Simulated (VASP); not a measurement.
A convergence study with VASP on Mg2Si (antifluorite): one setting is varied, all else stays as given below, so the limit is that of these other settings.

```
Mg2Si
1.0
    0.00000     3.17500     3.17500
    3.17500     0.00000     3.17500
    3.17500     3.17500     0.00000
Mg Si
2 1
Direct
  0.25000   0.25000   0.25000
  0.75000   0.75000   0.75000
  0.00000   0.00000   0.00000
```

Computed with PBE GGA, VASP's PBE PAW potentials (set 64) (plane waves; VASP). The tightest run used: 550 eV cut-off, 15×15×15 Γ-centred mesh, Gaussian smearing of 0.050 eV, potentials Mg Si.

The reference is 15×15×15 mesh, which took about 50 core-seconds. Costs are core time on shared hosts, one run each; read them as rough ratios.

Task: Of the settings 1×1×1 mesh; 2×2×2 mesh; 3×3×3 mesh; 4×4×4 mesh; 5×5×5 mesh; 6×6×6 mesh; 7×7×7 mesh; 8×8×8 mesh; 9×9×9 mesh; 10×10×10 mesh; 11×11×11 mesh; 12×12×12 mesh; 13×13×13 mesh; 14×14×14 mesh; 15×15×15 mesh, which is the lowest that keeps the difference from the reference in E (eV/atom) within 0.01 from there on, and what does it cost?

Result: 6×6×6 mesh; its cost over the reference is about 1/4.
```csv
setting,difference in E (eV/atom),cost over the reference
1×1×1 mesh,4.1180,about 1/4
2×2×2 mesh,0.6825,about 1/4
3×3×3 mesh,0.1713,about 1/4
4×4×4 mesh,0.0540,about 1/4
5×5×5 mesh,0.0191,about 1/3
6×6×6 mesh,0.0073,about 1/4
7×7×7 mesh,0.0030,about 1/3
8×8×8 mesh,0.0013,about 1/3
9×9×9 mesh,0.0006,about 1/2
10×10×10 mesh,0.0002,about 1/2
11×11×11 mesh,0.0001,about 1/2
12×12×12 mesh,0.0000,within a factor of 2
13×13×13 mesh,0.0000,within a factor of 2
14×14×14 mesh,0.0000,within a factor of 2
15×15×15 mesh,0.0000,reference
```

Left out are rungs that failed or repeat a setting and relaxations that didn't move; long series are thinned to 24 rows.

The compound is Mg2Si in the antifluorite structure. The cell was not relaxed at this level.
